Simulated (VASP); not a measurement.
All values below come from vdW-DF2, VASP's PBE PAW potentials (set 64) (plane waves; VASP 6.6.1).

The input files of a VASP run:

**KPOINTS**
```
K-points
0
G
  7 7 7
0 0 0
```

INCAR:
```
SYSTEM = Li2Se
PREC = Accurate; ENCUT = 520; LREAL = .False.
LASPH = .True.
EDIFF = 1E-7; NELM = 100; ALGO = Normal
LMAXMIX = 4
ISMEAR = -5
GGA = ML; LUSE_VDW = .True.; AGGAC = 0.0
ZAB_VDW = -1.8867
ISIF = 2
LWAVE = .False.; LCHARG = .True.; LORBIT = 11
NEDOS = 601
LEFG = .True.
```

**POSCAR**
```
Li2Se
1
    0.0000000000     3.0438058514     3.0438058514
    3.0438058514     0.0000000000     3.0438058514
    3.0438058514     3.0438058514     0.0000000000
Li Se
2 1
Direct
  0.2500000000   0.2500000000   0.2500000000
  0.7500000000   0.7500000000   0.7500000000
  0.0000000000   0.0000000000   0.0000000000
```

POTCAR, in this order: Li_sv Se (PBE.64 set). Program: vasp_std.

What VASP printed:

### OSZICAR
```
       N       E                     dE             d eps       ncg     rms          rms(c)
DAV:   1     0.438301009418E+02    0.43830E+02   -0.55058E+03   400   0.115E+03
DAV:   2    -0.158300655218E+01   -0.45413E+02   -0.44475E+02   504   0.196E+02
DAV:   3    -0.800580412972E+01   -0.64228E+01   -0.64037E+01   736   0.567E+01
DAV:   4    -0.821717618213E+01   -0.21137E+00   -0.21115E+00   566   0.132E+01
DAV:   5    -0.822449901007E+01   -0.73228E-02   -0.73224E-02   616   0.183E+00    0.263E+00
DAV:   6    -0.794629219468E+01    0.27821E+00   -0.67277E-01   428   0.366E+00    0.146E+00
DAV:   7    -0.793919053617E+01    0.71017E-02   -0.25399E-01   532   0.266E+00    0.748E-01
DAV:   8    -0.794463571483E+01   -0.54452E-02   -0.30956E-02   426   0.170E+00    0.224E-01
DAV:   9    -0.794414357386E+01    0.49214E-03   -0.27781E-03   614   0.293E-01    0.114E-01
DAV:  10    -0.794402313227E+01    0.12044E-03   -0.44142E-04   424   0.220E-01    0.436E-02
DAV:  11    -0.794402344415E+01   -0.31188E-06   -0.19660E-05   590   0.371E-02    0.143E-02
DAV:  12    -0.794402519524E+01   -0.17511E-05   -0.12706E-05   452   0.204E-02    0.633E-03
DAV:  13    -0.794402434866E+01    0.84658E-06   -0.30752E-06   492   0.938E-03    0.107E-03
DAV:  14    -0.794402431055E+01    0.38110E-07   -0.50897E-08   382   0.197E-03
   1 F= -.79440243E+01 E0= -.79440243E+01  d E =0.000000E+00
```

File OUTCAR:
```
------------------------ aborting loop because EDIFF is reached ----------------------------------------
  FORCE on cell =-STRESS in cart. coord.  units (eV):
  Direction    XX          YY          ZZ          XY          YZ          ZX
  --------------------------------------------------------------------------------------
  Total       -0.0054544     -0.0054544     -0.0054544     -0.0000000     -0.0000000      0.0000000
  in kB       -0.1549442     -0.1549442     -0.1549442     -0.0000000     -0.0000000      0.0000000
  external PRESSURE =      -0.1549442 kB  Pullay stress =       0.0000000 kB
  volume of cell :       56.40
      direct lattice vectors                 reciprocal lattice vectors
     0.000000000  3.043805851  3.043805851    -0.164268033  0.164268033  0.164268033
     3.043805851  0.000000000  3.043805851     0.164268033 -0.164268033  0.164268033
     3.043805851  3.043805851  0.000000000     0.164268033  0.164268033 -0.164268033
 POSITION                                       TOTAL-FORCE (eV/Angst)
 -----------------------------------------------------------------------------------
      1.52190      1.52190      1.52190        -0.000000      0.000000     -0.000000
      4.56571      4.56571      4.56571         0.000000     -0.000000      0.000000
      0.00000      0.00000      0.00000        -0.000000     -0.000000     -0.000000
 -----------------------------------------------------------------------------------
    total drift:                                0.000000     -0.000000      0.000000
  FREE ENERGIE OF THE ION-ELECTRON SYSTEM (eV)
  ---------------------------------------------------
  free  energy   TOTEN  =        -7.9440243105 eV

  energy  without entropy=       -7.9440243105  energy(sigma->0) =       -7.94402431

 total charge

# of ion       s       p       d       tot
------------------------------------------
    1        2.018   0.062   0.000   2.080
    2        2.018   0.062   0.000   2.080
    3        1.427   2.501   0.003   3.931
--------------------------------------------------
tot          5.464   2.624   0.003   8.091

 Electric field gradients after diagonalization (V/A^2)
 (convention: |V_zz| > |V_xx| > |V_yy|)
----------------------------------------------------------------------
 ion       V_xx      V_yy      V_zz     asymmetry (V_yy - V_xx)/ V_zz
----------------------------------------------------------------------
   1      -0.007    -0.007     0.013       0.000
   2      -0.007    -0.007     0.013       0.000
   3      -0.000    -0.000     0.000       0.000
```
(Selected blocks of OUTCAR.)

The compound is Li2Se in the antifluorite structure. It was relaxed first.
